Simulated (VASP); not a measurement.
Method: HSE06 screened hybrid, VASP's PBE PAW potentials (set 64) (plane waves; VASP).

A VASP calculation is set up with these files.

File POSCAR:
```
HO47Si24
10.0113140
  1.0000000083   0.0000000000   0.0000000000
 -0.5000000041   0.8660254365   0.0000000000
  0.0000000000   0.0000000000   1.0987097571
Si O H
24 47 1
Cartesian
  0.1335681084   0.2289969416   0.0000959151
  0.2388318096   0.0007493669   0.1830166968
 -0.1151008193   0.2048015067   0.3675257570
  0.1217157878   0.2276587666   0.5605251403
  0.2335613470   0.0005804320   0.7351706140
 -0.1162144593   0.2049411399   0.9164787654
 -0.1209451490   0.6587633021   1.0984574747
 -0.0120737665   0.4330961422   0.1833871584
 -0.3689664093   0.6390971273   0.3653973116
 -0.1226111994   0.6654897197   0.5511789291
 -0.0223836532   0.4389364518   0.7369002903
  0.6305507583   0.6342169729   0.9149670404
  0.6334316692   0.2278401426   1.0983789468
  0.7355875010   0.0015978104   0.1845555723
  0.3983063449   0.2040780928   0.3565926121
  0.6377905782   0.2259547995   0.5462294504
  0.7391680761   0.0003149597   0.7322638789
  0.3822206009   0.2044615824   0.9155095140
  0.3805125470   0.6623026664   1.0981516013
  0.4947636775   0.4346657822   0.1751492483
  0.1284668951   0.6399272999   0.3677823822
  0.3801670035   0.6584768480   0.5489068293
  0.4872970333   0.4295726230   0.7295618670
  0.1296620684   0.6405371375   0.9161124747
  0.0296165978   0.1752097794   0.4358514258
  0.0824592180   0.3673111072   0.0683709353
 -0.1048451843   0.3194373762   0.2526943850
  0.1444833880   0.1146711958   0.1154596884
  0.3394273461   0.0636680369   0.2945215151
  0.0299936280   0.1804800912   0.9827053580
  0.0634537476   0.3676655644   0.6190699908
 -0.1151621622   0.3271421754   0.8089914468
  0.1308701543   0.1125618814   0.6764398112
  0.2781025720   0.2553822457   1.0296042296
  0.3308409292   0.0654454075   0.8485986767
 -0.2256295750   0.6128754999   0.4369200756
 -0.1724066040   0.7975523147   0.0656126557
 -0.3574485430   0.7564026645   0.2534439693
 -0.1078816715   0.5449792195   0.1152077384
  0.0232702342   0.6871793257   0.4828768109
  0.0807676990   0.5013786120   0.2980496573
 -0.2260759848   0.6065486443   0.9858162968
 -0.1744392212   0.8065761350   0.6142920121
 -0.3558710969   0.7488090417   0.8008286319
 -0.1150057174   0.5552477247   0.6712340477
  0.0230301305   0.6876922260   1.0292643176
  0.0798061079   0.5027718780   0.8461507324
  0.5463283968   0.1725712231   0.4220695924
  0.5923901664   0.3732642163   0.0601156666
  0.4057547773   0.3120483896   0.2330118007
  0.6398036458   0.1140107171   0.1161431780
  0.7856474780   0.2562397614   0.4862225839
  0.8304800446   0.0681759792   0.2988334972
  0.5275738982   0.1802680050   0.9840631852
  0.5782672052   0.3620891866   0.6123889248
  0.3923869274   0.3170441374   0.7981982443
  0.6445729300   0.1122575525   0.6623957105
  0.7806776951   0.2455708833   1.0343405435
  0.8363952188   0.0680212759   0.8435547033
  0.2727576154   0.6112568744   0.4364909178
  0.3303725985   0.7997401150   0.0703473101
  0.1407793747   0.7552727945   0.2537662730
  0.3951833175   0.5460032269   0.1120163732
  0.5237733964   0.6848186752   0.4785471430
  0.5841305765   0.5009120685   0.2938932693
  0.2735831590   0.6135333955   0.9858209778
  0.3322485533   0.7966151115   0.6188733122
  0.1426025192   0.7569254807   0.8032747454
  0.3916504089   0.5420497871   0.6619907032
  0.5241454845   0.6866621131   1.0264457696
  0.5812627167   0.4962981946   0.8443989806
  0.2593342026   0.2510067566   0.5024013991
```

INCAR:
```
SIGMA  =  0.05   # width (eV)
LWAVE  =  .FALSE.
LORBIT  =  10
LHFCALC  =  .TRUE.
LASPH  =  .TRUE.
ISPIN  =  2   # spin-polarised
HFSCREEN  =  0.2
ISIF  =  0
NELM  =  50   # most electronic steps
ALGO  =  Normal   # blocked Davidson
ENCUT  =  400
NUPDOWN  =  1
AEXX  =  0.25
EDIFF  =  1E-5   # SCF stop (eV)
PRECFOCK  =  Fast
GGA  =  PE   # PBE
ISMEAR  =  0   # Gaussian
LREAL  =  Auto   # projection in real space or not
SYSTEM  =  HO47Si24
LCHARG  =  .FALSE.
PREC  =  Normal
ISYM  =  0
NELMIN  =  4
```

File KPOINTS:
```
Automatic mesh
0
gamma
1 1 1
0 0 0
```

POTCAR, in this order: Si O H (PBE.64 set). Program: vasp_gam. Read from the step before: WAVECAR. The INCAR's line for the spin-polarised start is left out here.

The resulting files:

OSZICAR:
```
       N       E                     dE             d eps       ncg     rms          rms(c)
DAV:   1    -0.692305678562E+03   -0.69231E+03   -0.11823E+01  1000   0.877E+00    0.152E+01
DAV:   2    -0.692397762046E+03   -0.92083E-01   -0.44599E-01  1056   0.145E+00    0.110E+01
DAV:   3    -0.692361010661E+03    0.36751E-01   -0.45742E-02  1056   0.439E-01    0.664E+00
DAV:   4    -0.692353487094E+03    0.75236E-02   -0.14670E-02  1056   0.224E-01    0.378E+00
DAV:   5    -0.692351224034E+03    0.22631E-02   -0.16664E-03  1072   0.101E-01    0.213E+00
DAV:   6    -0.692350445304E+03    0.77873E-03   -0.47634E-04  1064   0.639E-02    0.121E+00
DAV:   7    -0.692350222415E+03    0.22289E-03   -0.12613E-04  1064   0.347E-02    0.688E-01
DAV:   8    -0.692350156579E+03    0.65835E-04   -0.36225E-05   784   0.184E-02    0.392E-01
DAV:   9    -0.692350139904E+03    0.16675E-04   -0.16196E-05   656   0.120E-02    0.223E-01
DAV:  10    -0.692350137324E+03    0.25796E-05   -0.57888E-06   608   0.688E-03
   1 F= -.69235014E+03 E0= -.69235014E+03  d E =-.196714E-14  mag=     1.0000
```

File OUTCAR:
```
------------------------ aborting loop because EDIFF is reached ----------------------------------------
  volume of cell :      954.74
      direct lattice vectors                 reciprocal lattice vectors
    10.011314083  0.000000000  0.000000000     0.099886987  0.057669777  0.000000000
    -5.005657041  8.670052577  0.000000000     0.000000000  0.115339554  0.000000000
     0.000000000  0.000000000 10.999528373     0.000000000  0.000000000  0.090912989
 POSITION                                       TOTAL-FORCE (eV/Angst)
 -----------------------------------------------------------------------------------
      1.33719      2.29256      0.00096         0.008051      0.014869     -0.008170
      2.39102      0.00750      1.83224        -0.004448      0.005167     -0.023127
     -1.15231      2.05033      3.67942         0.023989     -0.011935      0.009318
      1.21853      2.27916      5.61159        -0.228448     -0.060177      0.062160
      2.33826      0.00581      7.36002        -0.034762      0.003889      0.011727
     -1.16346      2.05173      9.17516        -0.008217      0.019748      0.040195
     -1.21082      6.59509     10.99700         0.009495      0.014444     -0.006341
     -0.12087      4.33586      1.83595        -0.014884     -0.003748     -0.012915
     -3.69384      6.39820      3.65811         0.008145      0.003665     -0.008494
     -1.22750      6.66243      5.51803        -0.003370      0.010843     -0.001141
     -0.22409      4.39433      7.37734         0.012057     -0.029808     -0.008060
      6.31264      6.34935      9.16002         0.021850      0.014383     -0.014935
      6.34148      2.28098     10.99622         0.044424      0.013508     -0.012278
      7.36420      0.01600      1.84764        -0.020647      0.014137      0.014715
      3.98757      2.04309      3.56996         0.365250     -0.238524     -0.448542
      6.38512      2.26210      5.46847         0.021315     -0.018201     -0.033088
      7.40004      0.00315      7.33092        -0.011696      0.002329      0.017323
      3.82653      2.04693      9.16545         0.007428     -0.016119      0.014330
      3.80943      6.63052     10.99394        -0.006753     -0.013502      0.001059
      4.95323      4.35158      1.75347        -0.031492     -0.062441     -0.019262
      1.28612      6.40651      3.68198         0.014856     -0.026573     -0.007649
      3.80597      6.59222      5.49528        -0.004243      0.017050      0.003480
      4.87848      4.30059      7.30387        -0.023969     -0.012052      0.016091
      1.29809      6.41262      9.17149        -0.002957     -0.010104      0.004508
      0.29650      1.75408      4.36345        -0.216209      0.300599      0.204630
      0.82553      3.67727      0.68448        -0.163214     -0.254814      0.173095
     -1.04964      3.19799      2.52980         0.305727     -0.016049      0.135281
      1.44647      1.14801      1.15590         0.313939      0.020419     -0.180868
      3.39811      0.63740      2.94855        -0.164234      0.266609     -0.166983
      0.30028      1.80684      9.83817        -0.129322      0.287109      0.187779
      0.63526      3.68082      6.19770        -0.131739     -0.232698      0.226051
     -1.15292      3.27512      8.09907         0.337153     -0.032871      0.105857
      1.31018      1.12689      6.77205         0.322493      0.025474     -0.166913
      2.78417      2.55671     10.30769        -0.114766     -0.287846     -0.170129
      3.31215      0.65519      8.49559        -0.175166      0.266473     -0.156455
     -2.25885      6.13569      4.37414        -0.132066      0.293214      0.144910
     -1.72602      7.98455      0.65687        -0.158186     -0.263642      0.176229
     -3.57853      7.57258      2.53731         0.315395     -0.030416      0.129917
     -1.08004      5.45596      1.15338         0.293218      0.023775     -0.178023
      0.23297      6.87957      4.83423        -0.140816     -0.252747     -0.152716
      0.80859      5.01946      2.98387        -0.179499      0.245348     -0.141391
     -2.26332      6.07235      9.86932        -0.126489      0.293886      0.143110
     -1.74637      8.07489      6.14987        -0.149867     -0.278935      0.194854
     -3.56274      7.49656      8.01735         0.280692     -0.016915      0.144453
     -1.15136      5.55876      6.71993         0.305502     -0.008444     -0.202083
      0.23056      6.88470     10.30429        -0.124784     -0.287630     -0.160405
      0.79896      5.03341      8.47108        -0.199479      0.283247     -0.126576
      5.46947      1.72766      4.22547        -0.151030      0.312818      0.202948
      5.93060      3.73687      0.60184        -0.234089     -0.306112      0.190760
      4.06214      3.12401      2.33275         0.327747      0.063200      0.219027
      6.40528      1.14140      1.16275         0.313390      0.022843     -0.166625
      7.86536      2.56530      4.86773        -0.163569     -0.298200     -0.190395
      8.31420      0.68253      2.99172        -0.163695      0.236281     -0.138308
      5.28171      1.80472      9.85177        -0.144946      0.272864      0.168746
      5.78921      3.62499      6.13082        -0.123632     -0.223040      0.160872
      3.92831      3.17403      7.99101         0.314643     -0.025137      0.152794
      6.45302      1.12385      6.63145         0.325058      0.014536     -0.163612
      7.81561      2.45849     10.35511        -0.154532     -0.240068     -0.178037
      8.37342      0.68098      8.44509        -0.191332      0.242904     -0.127856
      2.73066      6.11948      4.36985        -0.111199      0.282297      0.172897
      3.30746      8.00645      0.70427        -0.179939     -0.255138      0.150766
      1.40939      7.56127      2.54053         0.297655     -0.025340      0.152451
      3.95630      5.46621      1.12143         0.311088      0.036616     -0.160772
      5.24366      6.85593      4.79089        -0.136427     -0.288625     -0.150128
      5.84791      5.01479      2.94226        -0.166929      0.245973     -0.142978
      2.73893      6.14228      9.86936        -0.130375      0.288230      0.150821
      3.32624      7.97516      6.19574        -0.180388     -0.243890      0.150013
      1.42764      7.57782      8.04184         0.301647     -0.035021      0.128046
      3.92094      5.42663      6.62740         0.308330      0.008729     -0.175848
      5.24739      6.87439     10.27607        -0.129829     -0.282943     -0.144811
      5.81920      4.96860      8.45354        -0.180085      0.238607     -0.149662
      2.59628      2.51291      5.02970        -0.266818     -0.016377      0.134358
 -----------------------------------------------------------------------------------
    total drift:                                0.019063     -0.019007     -0.047028
  FREE ENERGIE OF THE ION-ELECTRON SYSTEM (eV)
  ---------------------------------------------------
  free  energy   TOTEN  =      -692.3501373244 eV

  energy  without entropy=     -692.3501373244  energy(sigma->0) =     -692.35013732

  exchange ACFDT corr.  =         0.00000000  see jH, gK, PRB 81, 115126

 total charge

# of ion       s       p       d       tot
------------------------------------------
    1        0.643   0.979   0.000   1.622
    2        0.644   0.980   0.000   1.624
    3        0.645   0.982   0.000   1.628
    4        0.690   0.969   0.000   1.659
    5        0.644   0.980   0.000   1.624
    6        0.645   0.987   0.000   1.632
    7        0.644   0.985   0.000   1.629
    8        0.643   0.983   0.000   1.626
    9        0.643   0.983   0.000   1.626
   10        0.642   0.977   0.000   1.619
   11        0.646   0.986   0.000   1.632
   12        0.643   0.981   0.000   1.624
   13        0.645   0.984   0.000   1.628
   14        0.641   0.975   0.000   1.616
   15        0.710   0.901   0.000   1.611
   16        0.646   0.983   0.000   1.628
...
```
(Selected blocks of OUTCAR.)

The supercell is sampled at Γ alone, with no denser mesh shown for comparison. The run has a spin-polarised start.

The cell is a supercell of α-quartz (SiO₂) in which one H atom takes the place of one O atom (H_O3), in the neutral state. The cell's shape comes from a PBE relaxation.
